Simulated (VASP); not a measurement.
Computed with LDA (Ceperley-Alder, Perdew-Zunger), VASP's LDA PAW potentials (set 64) (plane waves; VASP). Each cell was relaxed at this level.

**Question.** Which of these has an unstable (imaginary) mode at Γ?
(A) ZnCdSeS, P3m1 (156)
(B) BN, P6_3/mmc (194), flat layers stacked with N above N and B above ring centres
(C) Mg2SeS, P-4m2 (115)
(D) KTaO3, Pm-3m (221)

**Answer.** B, BN, P6_3/mmc (194). Its optical Γ-point modes are 42i (×2), 98, 779, 815, 1380 (×4) cm⁻¹. This is a hypothetical stacking, not that of ordinary h-BN, which has the same space group but B above N.
